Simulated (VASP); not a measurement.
# HgBi2Pb (alpha-NaFeO2 type (invented)) (R-3m) in VASP: single point with LDA

Aim: the single point of HgBi2Pb (alpha-NaFeO2 type (invented)) with LDA.

Everything below comes from runs of VASP 6.6.1. Logs are shortened: lines on timing, memory, paths and dates and some standing lists are left out, and cuts for length are marked.

## Step 1: The cell of the first run

Symmetry: R-3m, No. 166, trigonal system. The conventional cell has a = 4.815 Å, b = 4.815 Å, c = 23.591 Å, α = 90.00°, β = 90.00°, γ = 120.00°. Hg (site symmetry -3m) has 6 Bi at 3.40 to 3.41 Å within 4.5 Å. Within 4.5 Å of Pb (site symmetry -3m) lie 6 Bi at 3.40 to 3.41 Å. Bi (site symmetry 3m) has 3 Hg at 3.40 to 3.41 Å and 3 Pb at 3.40 to 3.41 Å within 4.5 Å.

## Step 2: Single point, LDA

File INCAR:

```
ALGO     = Fast           # electronic algorithm
EDIFF    = 1E-7           # SCF threshold, eV
ENCUT    = 520            # plane-wave cutoff, eV
ISIF     = 2              # what is computed and relaxed
ISMEAR   = 0              # smearing method
LASPH    = T              # aspherical terms in the spheres
LCHARG   = T              # write CHGCAR
LELF     = T              # ELF
LREAL    = F              # projectors in reciprocal space
LVHAR    = T            
LWAVE    = F              # write WAVECAR
NBANDS   = 36             # bands
NELM     = 100            # most SCF steps
PREC     = Accurate       # precision mode
SIGMA    = 0.1            # smearing width, eV
```

File KPOINTS:

```
k-points
0
Gamma
  6 6 6
```

File POSCAR:

```
HgBi2Pb
1.0
    2.4076990000      1.3900850000      7.8635110000
   -2.4076990000      1.3900850000      7.8635110000
    0.0000000000     -2.7801710000      7.8635110000
Hg Pb Bi
1 1 2
Direct
    1.0000000000      0.0000000000      0.0000000000
    0.5000000000      0.5000000000      0.5000000000
    0.2500000000      0.2500000000      0.2500000000
    0.7500000000      0.7500000000      0.7500000000
```

Potentials or basis: VASP PAW LDA potentials, release 64 (Hg, Pb_d, Bi_d).

Launch:

```console
cat potpaw_LDA.64/Hg/POTCAR potpaw_LDA.64/Pb_d/POTCAR potpaw_LDA.64/Bi_d/POTCAR > POTCAR
mpirun -np 1 vasp_std > vasp.out
```

OUTCAR:

```text
EDIFF = 1E-7
   ENCUT = 520
   ISIF = 2
   ISMEAR = 0
   LASPH = T
   LREAL = F
   NELM = 100
   PREC = Accurate

 ion  position               nearest neighbor table
   1  0.000  0.000  0.000-   4 3.40   3 3.40   4 3.41   4 3.41   3 3.41   3 3.41
   2  0.500  0.500  0.500-   3 3.40   4 3.40   3 3.41   3 3.41   4 3.41   4 3.41
   3  0.250  0.250  0.250-   1 3.40   2 3.40   1 3.41   1 3.41   2 3.41   2 3.41
   4  0.750  0.750  0.750-   2 3.40   1 3.40   2 3.41   2 3.41   1 3.41   1 3.41

  LATTYP: Found a trigonal (rhomboedric) cell.
 ALAT       =     8.3405129356
 COS(alpha) =     0.8333332910

  Lattice vectors:

 A1 = (   2.4076990000,   1.3900850000,   7.8635110000)
 A2 = (  -2.4076990000,   1.3900850000,   7.8635110000)
 A3 = (   0.0000000000,  -2.7801710000,   7.8635110000)

Analysis of symmetry for initial positions (statically):
=====================================================================
 Subroutine PRICEL returns:
 Original cell was already a primitive cell.

 Routine SETGRP: Setting up the symmetry group for a
 trigonal (rhombohedral) supercell.

 Subroutine GETGRP returns: Found 12 space group operations
 (whereof 12 operations were pure point group operations)
 out of a pool of 12 trial point group operations.

The static configuration has the point symmetry D_3d.

Analysis of symmetry for dynamics (positions and initial velocities):
=====================================================================
 Subroutine PRICEL returns:
 Original cell was already a primitive cell.

 Routine SETGRP: Setting up the symmetry group for a
 trigonal (rhombohedral) supercell.

 Subroutine GETGRP returns: Found 12 space group operations
 (whereof 12 operations were pure point group operations)
 out of a pool of 12 trial point group operations.

The dynamic configuration has the point symmetry D_3d.

 Subroutine INISYM returns: Found 12 space group operations
 (whereof 12 operations are pure point group operations),
 and found     1 'primitive' translations

----------------------------------------------------------------------------------------

                                     Primitive cell

  volume of cell :     157.9106

  direct lattice vectors                    reciprocal lattice vectors
     2.407699000  1.390085000  7.863511000     0.207667154  0.119896716  0.042389891
    -2.407699000  1.390085000  7.863511000    -0.207667154  0.119896716  0.042389891
     0.000000000 -2.780171000  7.863511000     0.000000000 -0.239793432  0.042389876

  length of vectors
     8.340512936  8.340512936  8.340512936     0.243511339  0.243511339  0.243511379

  position of ions in fractional coordinates (direct lattice)
     0.000000000  0.000000000  0.000000000
     0.500000000  0.500000000  0.500000000
     0.250000000  0.250000000  0.250000000
     0.750000000  0.750000000  0.750000000

  ion indices of the primitive-cell ions
   primitive index   ion index
                 1           1
                 2           2
                 3           3
                 4           4

----------------------------------------------------------------------------------------

 KPOINTS: k-points

Automatic generation of k-mesh.
 Grid dimensions read from file:
 generate k-points for:    6    6    6

 Generating k-lattice:

  Cartesian coordinates                     Fractional coordinates (reciprocal lattice)
     0.034611192  0.019982786  0.007064982     0.166666667 -0.000000000  0.000000000
    -0.034611192  0.019982786  0.007064982    -0.000000000  0.166666667  0.000000000
     0.000000000 -0.039965572  0.007064979     0.000000000  0.000000000  0.166666667

  Length of vectors
     0.040585223  0.040585223  0.040585230

  Shift w.r.t. Gamma in fractional coordinates (k-lattice)
     0.000000000  0.000000000  0.000000000

 Subroutine IBZKPT returns following result:
 ===========================================

 Found     32 irreducible k-points:

 Following reciprocal coordinates:
            Coordinates               Weight
  0.000000  0.000000  0.000000      1.000000
  0.166667  0.000000 -0.000000      6.000000
  0.333333  0.000000 -0.000000      6.000000
  0.500000  0.000000  0.000000      3.000000
  0.166667  0.166667 -0.000000      6.000000
  0.333333  0.166667  0.000000     12.000000
[... 16 lines left out ...]
  0.500000  0.500000  0.166667      6.000000
 -0.333333  0.500000  0.166667     12.000000
 [... further k-points ...]
   k-points           NKPTS =     32   k-points in BZ     NKDIM =     32   number of bands    NBANDS=     36
   number of dos      NEDOS =    301   number of ions     NIONS =      4
   total plane-waves  NPLWV = 262144
   dimension x,y,z NGX =    64 NGY =   64 NGZ =   64
   dimension x,y,z NGXF=   128 NGYF=  128 NGZF=  128
   ions per type =               1   1   2
   NGX,Y,Z   is equivalent  to a cutoff of  12.76, 12.76, 12.76 a.u.
   NGXF,Y,Z  is equivalent  to a cutoff of  25.51, 25.51, 25.51 a.u.
 SYSTEM =  unknown system
   PREC   = accura    normal or accurate (medium, high low for compatibility)
   ISTART =      0    job   : 0-new  1-cont  2-samecut
   ICHARG =      2    charge: 1-file 2-atom 10-const
   ISPIN  =      1    spin polarized calculation?
   LNONCOLLINEAR =      F non collinear calculations
   LSORBIT =      F    spin-orbit coupling
   LASPH  =      T    aspherical Exc in radial PAW
   ENCUT  =  520.0 eV  38.22 Ry    6.18 a.u.  15.51 15.51 15.51*2*pi/ulx,y,z
   NELM   =    100;   NELMIN=  2; NELMDL= -5     # of ELM steps
   EDIFF  = 0.1E-06   stopping-criterion for ELM
   LREAL  =      F    real-space projection
   EDIFFG = 0.1E-05   stopping-criterion for IOM
   NSW    =      0    number of steps for IOM
   IBRION =     -1    ionic relax: 0-MD 1-quasi-New 2-CG
   NFREE  =      0    steps in history (QN), initial steepest desc. (CG)
   ISIF   =      2    stress and relaxation
   ISYM   =      2    0-nonsym 1-usesym 2-fastsym
   POTIM  = 0.5000    time-step for ionic-motion
   TEBEG  =    0.0;   TEEND  =   0.0 temperature during run
   PSTRESS=    0.0 pullay stress
   NELECT =      56.0000    total number of electrons
   NUPDOWN=      -1.0000    fix difference up-down
   EMIN   =  10.00;   EMAX   =-10.00  energy-range for DOS
   EFERMI =   0.00;   METHOD = LEGACY
   ISMEAR =     0;   SIGMA  =   0.10  broadening in eV -4-tet -1-fermi 0-gaus
   EFERMI_NEDOS =   21; number of points for ismear=-14 and -15
   IALGO  =     68    algorithm
   IMIX   =      4    mixing-type and parameters
     AMIX     =   0.40;   BMIX     =  1.00
     AMIX_MAG =   1.60;   BMIX_MAG =  1.00
  volume/ion in A,a.u.               =      39.48       266.41
  Fermi-wavevector in a.u.,A,eV,Ry     =   1.158778  2.189774 18.269458  1.342767
  Thomas-Fermi vector in A             =   2.295377
   LORBIT       =      0    0 simple, 1 ext, 2 COOP (PROOUT), +10 PAW based schemes
   GGA     = CA    functional components
   LHFCALC =     F    Hartree Fock is set to
   AEXX    =    0.0000 exact exchange contribution
   IVDW    =     0    specifies the selected vdW correction
   LEPSILON=     F    determine dielectric tensor
   LRPA    =     F    only Hartree local field effects (RPA)
 non-spin polarized calculation
 RMM-DIIS sequential band-by-band and
 Gauss-broadening in eV      SIGMA  =   0.10
  energy-cutoff  :      520.00
  volume of cell :      157.91
 maximum number of plane-waves:      4280
 NGX is ok and might be reduce to    64
   NGX = 31   NGY = 31   NGZ = 31

 number of electron      55.9999993 magnetization

 Free energy of the ion-electron system (eV)
  ---------------------------------------------------
  ext. energy  EPLUGINS =         0.00000000
  ---------------------------------------------------
  free energy    TOTEN  =       -12.65020392 eV

  energy without entropy =      -12.63251140  energy(sigma->0) =      -12.64135766

 E-fermi :   3.2530     XC(G=0):  -9.1179

 val. band max:        3.2138597447   @ k =   0.3333   0.3333   0.1667
 cond. band min:       3.2537832314   @ k =  -0.3333   0.5000   0.3333
 fundamental gap:      0.0399234867
 Fermi energy:         3.2530120076

 k-point     1 :       0.0000    0.0000    0.0000
  band No.  band energies     occupation
      1     -19.3140      2.00000
      2     -19.3140      2.00000
      3     -19.3135      2.00000
      4     -19.3135      2.00000
      5     -19.3066      2.00000
      6     -19.3066      2.00000
[... 28 lines left out ...]
     35       8.6436      0.00000
     36       8.6449      0.00000

 k-point     2 :       0.1667    0.0000   -0.0000
  band No.  band energies     occupation
      1     -19.3141      2.00000
      2     -19.3136      2.00000
      3     -19.3133      2.00000
      4     -19.3126      2.00000
      5     -19.3065      2.00000
      6     -19.3060      2.00000
[... 28 lines left out ...]
     35       8.1782      0.00000
     36       8.5300      0.00000

 k-point     3 :       0.3333    0.0000   -0.0000
  band No.  band energies     occupation
      1     -19.3148      2.00000
      2     -19.3134      2.00000
      3     -19.3121      2.00000
      4     -19.3112      2.00000
      5     -19.3061      2.00000
      6     -19.3044      2.00000
[... 28 lines left out ...]
     35       8.5788      0.00000
     36       8.7332      0.00000
[... 742 lines left out ...]
 k-point    23 :       0.5000    0.5000    0.1667
  band No.  band energies     occupation
      1     -19.3150      2.00000
      2     -19.3133      2.00000
      3     -19.3120      2.00000
      4     -19.3114      2.00000
      5     -19.3068      2.00000
      6     -19.3050      2.00000
[... 28 lines left out ...]
     35       9.1338      0.00000
     36       9.3322      0.00000

 k-point    24 :      -0.3333    0.5000    0.1667
  band No.  band energies     occupation
      1     -19.3147      2.00000
      2     -19.3128      2.00000
      3     -19.3116      2.00000
      4     -19.3114      2.00000
      5     -19.3067      2.00000
      6     -19.3053      2.00000
[... 28 lines left out ...]
     35       8.8080      0.00000
     36       8.9740      0.00000

 [... further k-points ...]

------------------------ aborting loop because EDIFF is reached ----------------------------------------

  FORCE on cell =-STRESS in cart. coord.  units (eV):
  Direction    XX          YY          ZZ          XY          YZ          ZX
  --------------------------------------------------------------------------------------
  -------------------------------------------------------------------------------------
  Total       -7.6850837     -7.6850800     -7.3437974     -0.0000000      0.0000003      0.0000000
  in kB      -77.9736350    -77.9735977    -74.5109097     -0.0000000      0.0000032      0.0000000
  external PRESSURE =     -76.8193808 kB  Pullay stress =       0.0000000 kB

 VOLUME and BASIS-vectors are now :
 -----------------------------------------------------------------------------
  energy-cutoff  :      520.00
  volume of cell :      157.91
      direct lattice vectors                 reciprocal lattice vectors
     2.407699000  1.390085000  7.863511000     0.207667154  0.119896716  0.042389891
    -2.407699000  1.390085000  7.863511000    -0.207667154  0.119896716  0.042389891
     0.000000000 -2.780171000  7.863511000     0.000000000 -0.239793432  0.042389876

 POSITION                                       TOTAL-FORCE (eV/Angst)
 -----------------------------------------------------------------------------------
      0.00000      0.00000      0.00000        -0.000000     -0.000000      0.000000
      0.00000     -0.00000     11.79527         0.000000     -0.000000      0.000000
      0.00000     -0.00000      5.89763         0.000000     -0.000000      0.114566
      0.00000     -0.00000     17.69290         0.000000      0.000000     -0.114566
 -----------------------------------------------------------------------------------
    total drift:                                0.000000      0.000000     -0.000000

  FREE ENERGIE OF THE ION-ELECTRON SYSTEM (eV)
  ---------------------------------------------------
  free  energy   TOTEN  =       -12.6502039211 eV

  energy  without entropy=      -12.6325114002  energy(sigma->0) =      -12.64135766
```

It took 6.5 min on 1 thread of AMD EPYC 9R45 (Zen 5), shared host; peak memory 0.48 GiB.

What came out:

| Quantity | Value |
| --- | --- |
| Free energy | -12.6502 eV |
| Pressure | -7.7 GPa |
| Largest force | 0.115 eV/Å |
| Band gap on the k mesh | zero (bands 28 and 29 overlap by 1.10 eV) |

Forces on the atoms (eV/Å):
```
Hg   0.000  0.000  0.000
Pb   0.000  0.000  0.000
Bi   0.000  0.000  0.115
Bi   0.000  0.000 -0.115
```

Caveat: the cell stands under tension; spin-orbit coupling is left out, which moves the levels of the heavy elements.

The gap in the log of VASP goes by the Fermi energy; the results here count the filled bands.